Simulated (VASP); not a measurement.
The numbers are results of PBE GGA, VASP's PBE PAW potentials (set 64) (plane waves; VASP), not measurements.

A VASP calculation is set up with these files.

### KPOINTS
```
Automatic mesh
0
Gamma
5 5 1
0 0 0
```

**POSCAR**
```
CaS(100) slab
1
    4.0420973798    -0.0000000000    -0.0000000000
   -0.0000000000     4.0420973798     0.0000000000
    0.0000000000     0.0000000000    26.5023417480
Ca S
4 4
Direct
  0.0000000000   0.5000000000   0.3382300000
  0.5000000000   0.0000000000   0.4460770000
  0.0000000000   0.5000000000   0.5539230000
  0.5000000000   0.0000000000   0.6617700000
  0.0000000000   0.5000000000   0.4460770000
  0.5000000000   0.0000000000   0.3382300000
  0.0000000000   0.5000000000   0.6617700000
  0.5000000000   0.0000000000   0.5539230000
```

### INCAR
```
# general
SYSTEM = CaS(100) slab
PREC   = Normal
ENCUT  = 400
LREAL  = .FALSE.
LASPH  = .TRUE.

# electronic loop
EDIFF  = 1E-5   # SCF stop (eV)
NELM   = 100
NELMIN = 4
ALGO   = Normal   # blocked Davidson

# smearing
ISMEAR = 0
SIGMA  = 0.05   # width (eV)

# functional
GGA    = PE   # PBE

# ions
IBRION = 2   # conjugate gradients
NSW    = 50   # most ionic steps
ISIF   = 2   # forces and stress, cell fixed
EDIFFG = -0.03   # ionic stop

# output
LWAVE  = .TRUE.
LCHARG = .FALSE.

# other
LDIPOL = .TRUE.
IDIPOL = 3
DIPOL  = 0.5 0.5 0.5
```

POTCAR, in this order: Ca_sv S (PBE.64 set). Program: vasp_std.

**Question.** Predict the energy per atom (σ→0), band gap (on the k-mesh).

**Answer.** 
```
Item                               Value
------------------------  --------------
energy per atom (σ→0)     -5074 meV/atom
band gap (on the k-mesh)         2.50 eV
```

File OSZICAR:
```
...
       N       E                     dE             d eps       ncg     rms          rms(c)
DAV:   1    -0.405844578884E+02    0.38421E-02   -0.24413E+00   456   0.926E+00    0.551E-01
DAV:   2    -0.405906753939E+02   -0.62175E-02   -0.89377E-02   556   0.186E+00    0.264E-01
DAV:   3    -0.405907227597E+02   -0.47366E-04   -0.26094E-03   720   0.226E-01    0.173E-01
DAV:   4    -0.405906433288E+02    0.79431E-04   -0.39724E-04   544   0.985E-02    0.664E-02
DAV:   5    -0.405906511336E+02   -0.78048E-05   -0.12128E-04   472   0.428E-02    0.236E-02
DAV:   6    -0.405906516872E+02   -0.55355E-06   -0.21802E-05   424   0.189E-02
   6 F= -.40590652E+02 E0= -.40590652E+02  d E =-.611240E-02
```

The cell is a thin slab with vacuum, built from CaS (rock salt): (100) face.
